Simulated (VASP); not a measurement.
Calculation: LDA (Ceperley-Alder, Perdew-Zunger), VASP's LDA PAW potentials (set 64) (plane waves; VASP 6.6.1).

Gaps are without spin-orbit coupling. LiCrO2 is run ferromagnetic, though the real material orders antiferromagnetically. Fm-3m HfO2 is the high-temperature cubic phase.

Q: Order these relaxed crystals by band gap, smallest first: Mg2TeS, R3m (160); LiCrO2, R-3m (166); MgF2, P4_2/mnm (136); HfO2, Fm-3m (225).

A: LiCrO2, R-3m (166) (0.33 eV), Mg2TeS, R3m (160) (1.39 eV), HfO2, Fm-3m (225) (3.73 eV), MgF2, P4_2/mnm (136) (7.16 eV)
